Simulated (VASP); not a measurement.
A run of VASP 6.6.1 is set up as follows.

Contents of INCAR:

```
SYSTEM = CuSi2
PREC = Accurate ; ENCUT = 520
EDIFF = 1E-7 ; ISMEAR = 0
SIGMA = 0.1 ; LREAL = .False.
LASPH = .True. ; NELM = 100
ALGO = Fast ; ISIF = 2
LWAVE = .False. ; LCHARG = .False.
GGA = PE ; NBANDS = 16
```

KPOINTS

```
Automatic mesh
0
Gamma
  12 12 16
  0 0 0
```

The input POSCAR:

```
CuSi2
1.0
    4.3953365005      0.0000000000      0.0000000000
   -2.1976682503      3.8064730676      0.0000000000
    0.0000000000      0.0000000000      2.5344839706
Si Cu
2 1
Direct
    0.3333333333      0.6666666667      0.5000000000
    0.6666666667      0.3333333333      0.5000000000
    0.0000000000      0.0000000000      0.0000000000
```

Potentials or basis: VASP PAW PBE potentials, release 64 (Si, Cu).

The run is started by

```console
$ cat potpaw_PBE.64/Si/POTCAR potpaw_PBE.64/Cu/POTCAR > POTCAR
$ mpirun -np 1 vasp_std > vasp.out
```

**Question.** What does it give for the pressure?

**Answer.** 0.0 GPa.

**Question.** Estimate the band gap on the k mesh.

**Answer.** None (metal or under the smearing width).

Time and hardware: the PBE single point behind this (3 atoms in its input) took 54 s (wall time) on one MPI rank of Intel Xeon 6975P-C (Granite Rapids). The host was shared with other jobs, which can slow a run.
